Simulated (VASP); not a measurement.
Given:

```
CELL_PARAMETERS angstrom
      2.22963     1.28728     6.86409
     -2.22963     1.28728     6.86409
      0.00000    -2.57455     6.86409
ATOMIC_POSITIONS crystal
  Pb 0.00000 0.00000 0.00000
  I  0.75764 0.75764 0.75764
  I  0.24236 0.24236 0.24236
```

Level of theory: LDA (Ceperley-Alder, Perdew-Zunger) with spin-orbit coupling, VASP's LDA PAW potentials (set 64) (plane waves; VASP). Run with 400 eV cut-off, 5×5×5 Γ-centred mesh, Gaussian smearing of 0.050 eV, potentials Pb_d I.

Predict the energy per atom (σ→0), band gap (over mesh and band path) with the smallest direct gap where there is one.

| Property | Result |
|---|---|
| band gap (over mesh and band path) | 1.28 eV |
| smallest direct gap (over mesh and band path) | 1.28 eV |
| energy per atom (σ→0) | -3.577 eV/atom |

The absolute energy has meaning only against runs of the same code, potentials and settings.

The structure comes from a computed database's PbI2 entry (R-3m); how it stands against other phases isn't given here. It was relaxed first, which changed the volume by -13 %.
